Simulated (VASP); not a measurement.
Data:

```
CELL_PARAMETERS angstrom
      5.62971     0.00000     0.00000
      0.00000     3.59299     0.00000
      0.00000     0.00000    28.02305
ATOMIC_POSITIONS crystal
  Tl 0.25000 0.50000 0.35279
  Tl 0.75000 0.00000 0.32096
  Tl 0.25000 0.00000 0.46277
  Tl 0.75000 0.50000 0.42884
  Tl 0.25000 0.50000 0.57116
  Tl 0.75000 0.00000 0.53723
  Tl 0.25000 0.00000 0.67904
  Tl 0.75000 0.50000 0.64721
```

Calculation: PBE GGA, VASP's PBE PAW potentials (set 64) (plane waves; VASP). Numerical set-up: PREC = Normal, 400 eV cut-off, 5×8×1 Γ-centred mesh, first-order Methfessel-Paxton smearing of 0.10 eV, potentials Tl_d.

Unless said otherwise, spin-orbit coupling is left out, though it shifts the bands of the heavy elements here.

Task: Predict the energy per atom (σ→0), band gap (on the k-mesh) with the smallest direct gap where there is one.

Result: 
```
Item                                                        Result
------------------------  ----------------------------------------
band gap (on the k-mesh)  none (metal, semimetal or under 0.01 eV)
energy per atom (σ→0)                               -2.143 eV/atom
```

Total energies compare only between runs with the same potentials, cut-off and functional.

The cell is a thin slab with vacuum, built from Tl (hcp): (100) face.
